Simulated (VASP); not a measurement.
# TeAsPWSe in VASP: single point with PBE

Aim: the single point of TeAsPWSe with PBE.

All numbers are computed with VASP 6.6.1; they aren't measurements. Logs are shortened: lines on timing, memory, paths and dates and some standing lists are left out, and cuts for length are marked.

### Step 1. The cell of the first run

The cell holds a slab with vacuum, 5 atoms: a = 3.404 Å, b = 3.404 Å, c = 40.300 Å, α = 90.00°, β = 90.00°, γ = 120.00°.

### Step 2. Single point, PBE

File INCAR:

```
SYSTEM = TeAsPWSe
PREC = Accurate ; ENCUT = 520
EDIFF = 1E-7 ; ISMEAR = 0
SIGMA = 0.01 ; LREAL = .FALSE.
LASPH = .TRUE. ; NELM = 80
ALGO = Normal ; ISIF = 2
LWAVE = .FALSE. ; LCHARG = .FALSE.
LDIPOL = .TRUE. ; IDIPOL = 3
DIPOL = 0.5 0.5 0.499 ; GGA = PE
NBANDS = 26 ; LUSENCCL = .FALSE.
```

File KPOINTS:

```
Automatic mesh
0
G
  6 6 1
  0 0 0
```

File POSCAR:

```
TeAsPWSe
1.0
    3.4039044058      0.0000000000      0.0000000000
   -1.7019522029      2.9478676875      0.0000000000
    0.0000000000      0.0000000000     40.3000000000
W Se Te P As
1 1 1 1 1
Direct
    0.3333333333      0.6666666667      0.4404425809
    0.6666666667      0.3333333333      0.4808257897
    0.6666666667      0.3333333333      0.3938496650
    0.3333333333      0.6666666667      0.6061503350
    0.6666666667      0.3333333333      0.5731648787
```

Potentials or basis: VASP PAW PBE potentials, release 64 (W_sv, Se, Te, P, As).

The run is started by

```bash
$ cat potpaw_PBE.64/W_sv/POTCAR potpaw_PBE.64/Se/POTCAR potpaw_PBE.64/Te/POTCAR potpaw_PBE.64/P/POTCAR potpaw_PBE.64/As/POTCAR > POTCAR
$ mpirun -np 1 vasp_std > vasp.out
```

OUTCAR:

```text
SYSTEM = TeAsPWSe
   PREC = Accurate
   ENCUT = 520
   EDIFF = 1E-7
   ISMEAR = 0
   LREAL = .FALSE.
   LASPH = .TRUE.
   NELM = 80
   ISIF = 2
   GGA = PE

 ion  position               nearest neighbor table
   1  0.333  0.667  0.440-   2 2.55   2 2.55   2 2.55   3 2.72   3 2.72   3 2.72
   2  0.667  0.333  0.481-   1 2.55   1 2.55   1 2.55
   3  0.667  0.333  0.394-   1 2.72   1 2.72   1 2.72
   4  0.333  0.667  0.606-   5 2.37   5 2.37   5 2.37
   5  0.667  0.333  0.573-   4 2.37   4 2.37   4 2.37

  LATTYP: Found a hexagonal cell.
 ALAT       =     3.4039044058
 C/A-ratio  =    11.8393454092

  Lattice vectors:

 A1 = (   3.4039044058,   0.0000000000,   0.0000000000)
 A2 = (  -1.7019522029,   2.9478676875,   0.0000000000)
 A3 = (   0.0000000000,   0.0000000000,  40.3000000000)

Analysis of symmetry for initial positions (statically):
=====================================================================
 Subroutine PRICEL returns:
 Original cell was already a primitive cell.

 Routine SETGRP: Setting up the symmetry group for a
 hexagonal supercell.

 Subroutine GETGRP returns: Found  6 space group operations
 (whereof  6 operations were pure point group operations)
 out of a pool of 24 trial point group operations.

The static configuration has the point symmetry C_3v.

Analysis of symmetry for dynamics (positions and initial velocities):
=====================================================================
 Subroutine PRICEL returns:
 Original cell was already a primitive cell.

 Routine SETGRP: Setting up the symmetry group for a
 hexagonal supercell.

 Subroutine GETGRP returns: Found  6 space group operations
 (whereof  6 operations were pure point group operations)
 out of a pool of 24 trial point group operations.

The dynamic configuration has the point symmetry C_3v.

 Subroutine INISYM returns: Found  6 space group operations
 (whereof  6 operations are pure point group operations),
 and found     1 'primitive' translations

----------------------------------------------------------------------------------------

                                     Primitive cell

  volume of cell :     404.3807

  direct lattice vectors                    reciprocal lattice vectors
     3.403904406  0.000000000  0.000000000     0.293780283  0.169614126 -0.000000000
    -1.701952203  2.947867688  0.000000000     0.000000000  0.339228251  0.000000000
     0.000000000  0.000000000 40.300000000     0.000000000 -0.000000000  0.024813896

  length of vectors
     3.403904406  3.403904406 40.300000000     0.339228251  0.339228251  0.024813896

  position of ions in fractional coordinates (direct lattice)
     0.333333333  0.666666667  0.440442581
     0.666666667  0.333333333  0.480825790
     0.666666667  0.333333333  0.393849665
     0.333333333  0.666666667  0.606150335
     0.666666667  0.333333333  0.573164879

  ion indices of the primitive-cell ions
   primitive index   ion index
                 1           1
                 2           2
                 3           3
                 4           4
                 5           5

----------------------------------------------------------------------------------------

 KPOINTS: Automatic mesh

Automatic generation of k-mesh.
 Grid dimensions read from file:
 generate k-points for:    6    6    1

 Generating k-lattice:

  Cartesian coordinates                     Fractional coordinates (reciprocal lattice)
     0.048963381  0.028269021 -0.000000000     0.166666667  0.000000000  0.000000000
     0.000000000  0.056538042  0.000000000     0.000000000  0.166666667  0.000000000
     0.000000000 -0.000000000  0.024813896     0.000000000  0.000000000  1.000000000

  Length of vectors
     0.056538042  0.056538042  0.024813896

  Shift w.r.t. Gamma in fractional coordinates (k-lattice)
     0.000000000  0.000000000  0.000000000

 Subroutine IBZKPT returns following result:
 ===========================================

 Found      7 irreducible k-points:

 Following reciprocal coordinates:
            Coordinates               Weight
  0.000000  0.000000  0.000000      1.000000
  0.166667  0.000000  0.000000      6.000000
  0.333333  0.000000  0.000000      6.000000
  0.500000  0.000000  0.000000      3.000000
  0.166667  0.166667  0.000000      6.000000
  0.333333  0.166667  0.000000     12.000000
  0.333333  0.333333  0.000000      2.000000
   k-points           NKPTS =      7   k-points in BZ     NKDIM =      7   number of bands    NBANDS=     26
   number of dos      NEDOS =    301   number of ions     NIONS =      5
   total plane-waves  NPLWV = 235200
   dimension x,y,z NGX =    28 NGY =   28 NGZ =  300
   dimension x,y,z NGXF=    56 NGYF=   56 NGZF=  600
   ions per type =               1   1   1   1   1
   NGX,Y,Z   is equivalent  to a cutoff of  13.68, 13.68, 12.38 a.u.
   NGXF,Y,Z  is equivalent  to a cutoff of  27.35, 27.35, 24.75 a.u.
 SYSTEM =  TeAsPWSe
   PREC   = accura    normal or accurate (medium, high low for compatibility)
   ISTART =      0    job   : 0-new  1-cont  2-samecut
   ICHARG =      2    charge: 1-file 2-atom 10-const
   ISPIN  =      1    spin polarized calculation?
   LNONCOLLINEAR =      F non collinear calculations
   LSORBIT =      F    spin-orbit coupling
   LASPH  =      T    aspherical Exc in radial PAW
   ENCUT  =  520.0 eV  38.22 Ry    6.18 a.u.   6.33  6.33 74.93*2*pi/ulx,y,z
   NELM   =     80;   NELMIN=  2; NELMDL= -5     # of ELM steps
   EDIFF  = 0.1E-06   stopping-criterion for ELM
   LREAL  =      F    real-space projection
   EDIFFG = 0.1E-05   stopping-criterion for IOM
   NSW    =      0    number of steps for IOM
   IBRION =     -1    ionic relax: 0-MD 1-quasi-New 2-CG
   NFREE  =      0    steps in history (QN), initial steepest desc. (CG)
   ISIF   =      2    stress and relaxation
   ISYM   =      2    0-nonsym 1-usesym 2-fastsym
   POTIM  = 0.5000    time-step for ionic-motion
   TEBEG  =    0.0;   TEEND  =   0.0 temperature during run
   PSTRESS=    0.0 pullay stress
   NELECT =      36.0000    total number of electrons
   NUPDOWN=      -1.0000    fix difference up-down
   EMIN   =  10.00;   EMAX   =-10.00  energy-range for DOS
   EFERMI =   0.00;   METHOD = LEGACY
   ISMEAR =     0;   SIGMA  =   0.01  broadening in eV -4-tet -1-fermi 0-gaus
   EFERMI_NEDOS =   21; number of points for ismear=-14 and -15
   IALGO  =     38    algorithm
   IMIX   =      4    mixing-type and parameters
     AMIX     =   0.40;   BMIX     =  1.00
     AMIX_MAG =   1.60;   BMIX_MAG =  1.00
  volume/ion in A,a.u.               =      80.88       545.78
  Fermi-wavevector in a.u.,A,eV,Ry     =   0.730991  1.381373  7.270250  0.534348
  Thomas-Fermi vector in A             =   1.823098
   LORBIT       =      0    0 simple, 1 ext, 2 COOP (PROOUT), +10 PAW based schemes
   GGA     = PE    functional components
   LHFCALC =     F    Hartree Fock is set to
   AEXX    =    0.0000 exact exchange contribution
   IVDW    =     0    specifies the selected vdW correction
   LEPSILON=     F    determine dielectric tensor
   LRPA    =     F    only Hartree local field effects (RPA)
 non-spin polarized calculation
 Gauss-broadening in eV      SIGMA  =   0.01
  energy-cutoff  :      520.00
  volume of cell :      404.38
 maximum number of plane-waves:     10935
 NGX is ok and might be reduce to    28
   NGX = 13   NGY = 13   NGZ =149

 dipolmoment           0.000000      0.000000     -0.000070 electrons x Angstroem

 number of electron      36.0000001 magnetization

 dipolmoment           0.000000      0.000000      0.061121 electrons x Angstroem

 Free energy of the ion-electron system (eV)
  ---------------------------------------------------
  ext. energy  EPLUGINS =         0.00000000
  ---------------------------------------------------
  free energy    TOTEN  =       -30.29654192 eV

  energy without entropy =      -30.29654192  energy(sigma->0) =      -30.29654192

 E-fermi :  -1.9078     XC(G=0):  -3.1517

 val. band max:       -2.0284831828   @ k =   0.0000   0.0000   0.0000
 cond. band min:      -0.6215358203   @ k =   0.3333   0.3333   0.0000
 fundamental gap:      1.4069473626
 Fermi energy:        -1.9078261733

 k-point     1 :       0.0000    0.0000    0.0000
  band No.  band energies     occupation
      1     -75.9896      2.00000
      2     -40.2332      2.00000
      3     -40.1275      2.00000
      4     -40.1275      2.00000
      5     -16.2704      2.00000
      6     -16.1536      2.00000
[... 18 lines left out ...]
     25       1.6528      0.00000
     26       1.8167      0.00000

 k-point     2 :       0.1667    0.0000    0.0000
  band No.  band energies     occupation
      1     -75.9881      2.00000
      2     -40.2255      2.00000
      3     -40.1675      2.00000
      4     -40.1370      2.00000
      5     -15.8674      2.00000
      6     -15.7968      2.00000
[... 18 lines left out ...]
     25       2.3840      0.00000
     26       2.7863      0.00000

 k-point     3 :       0.3333    0.0000    0.0000
  band No.  band energies     occupation
      1     -75.9850      2.00000
      2     -40.2465      2.00000
      3     -40.2100      2.00000
      4     -40.1559      2.00000
      5     -15.0762      2.00000
      6     -14.6454      2.00000
[... 18 lines left out ...]
     25       2.7016      0.00000
     26       3.2405      0.00000

 k-point     4 :       0.5000    0.0000    0.0000
  band No.  band energies     occupation
      1     -75.9835      2.00000
      2     -40.2856      2.00000
      3     -40.2023      2.00000
      4     -40.1654      2.00000
      5     -14.6646      2.00000
      6     -13.4117      2.00000
[... 18 lines left out ...]
     25       2.1480      0.00000
     26       2.6444      0.00000

 k-point     5 :       0.1667    0.1667    0.0000
  band No.  band energies     occupation
      1     -75.9858      2.00000
      2     -40.2197      2.00000
      3     -40.2137      2.00000
      4     -40.1587      2.00000
      5     -15.2760      2.00000
      6     -15.0253      2.00000
[... 18 lines left out ...]
     25       3.1208      0.00000
     26       3.3625      0.00000

 k-point     6 :       0.3333    0.1667    0.0000
  band No.  band energies     occupation
      1     -75.9835      2.00000
      2     -40.2658      2.00000
      3     -40.2023      2.00000
      4     -40.1855      2.00000
      5     -14.6757      2.00000
      6     -13.5809      2.00000
[... 18 lines left out ...]
     25       2.4225      0.00000
     26       3.0552      0.00000

 k-point     7 :       0.3333    0.3333    0.0000
  band No.  band energies     occupation
      1     -75.9827      2.00000
      2     -40.2463      2.00000
      3     -40.2295      2.00000
      4     -40.1984      2.00000
      5     -14.4732      2.00000
      6     -12.4282      2.00000
[... 18 lines left out ...]
     25       2.9021      0.00000
     26       3.0693      0.00000

------------------------ aborting loop because EDIFF is reached ----------------------------------------

 vacuum level on the upper side and lower side of the slab       (xc-potential included)         0.536        -0.551

  FORCE on cell =-STRESS in cart. coord.  units (eV):
  Direction    XX          YY          ZZ          XY          YZ          ZX
  --------------------------------------------------------------------------------------
  -------------------------------------------------------------------------------------
  Total        1.9490108      1.9490108      1.2254702      0.0000000      0.0000000      0.0000000
  in kB        7.7220827      7.7220827      4.8553770      0.0000000      0.0000000      0.0000000
  external PRESSURE =       6.7665141 kB  Pullay stress =       0.0000000 kB

 VOLUME and BASIS-vectors are now :
 -----------------------------------------------------------------------------
  energy-cutoff  :      520.00
  volume of cell :      404.38
      direct lattice vectors                 reciprocal lattice vectors
     3.403904406  0.000000000  0.000000000     0.293780283  0.169614126 -0.000000000
    -1.701952203  2.947867688  0.000000000     0.000000000  0.339228251  0.000000000
     0.000000000  0.000000000 40.300000000     0.000000000 -0.000000000  0.024813896

 POSITION                                       TOTAL-FORCE (eV/Angst)
 -----------------------------------------------------------------------------------
     -0.00000      1.96525     17.74984        -0.000000      0.000000     -0.051684
      1.70195      0.98262     19.37728        -0.000000      0.000000      0.071275
      1.70195      0.98262     15.87214         0.000000      0.000000     -0.159737
     -0.00000      1.96525     24.42786        -0.000000      0.000000      0.056618
      1.70195      0.98262     23.09854         0.000000     -0.000000      0.083529
 -----------------------------------------------------------------------------------
    total drift:                                0.000000     -0.000000      0.000180

  FREE ENERGIE OF THE ION-ELECTRON SYSTEM (eV)
  ---------------------------------------------------
  free  energy   TOTEN  =       -30.2965419163 eV

  energy  without entropy=      -30.2965419163  energy(sigma->0) =      -30.29654192

 vacuum level on the upper side and lower side of the slab         3.604         2.503
```

Wall time 52 s (1 × NVIDIA H100 80GB with 1 thread of AMD EPYC 7R13 (Zen 3), shared host); peak memory 1.5 GiB.

What came out:

* Free energy: -30.2965 eV
* Largest force: 0.160 eV/Å
* Band gap on the k mesh: 1.41 eV (least direct gap 1.45 eV)

Forces on the atoms (eV/Å):
```
W    0.000  0.000 -0.052
Se   0.000  0.000  0.071
Te   0.000  0.000 -0.160
P    0.000  0.000  0.057
As   0.000  0.000  0.084
```

Levels at points of the mesh, in eV from the valence-band top:
```
           k point  band 14  band 15  band 16  band 17  band 18  band 19  band 20  band 21  band 22  band 23
(0.00, 0.00, 0.00)    -0.84    -0.84    -0.22    -0.22     0.00     2.79     2.85     2.85     3.55     3.55
(0.50, 0.00, 0.00)    -2.31    -2.15    -1.77    -0.93    -0.58     1.78     2.15     2.29     2.84     3.22
```

Caveat: spin-orbit coupling is left out, which moves the levels of the heavy elements.
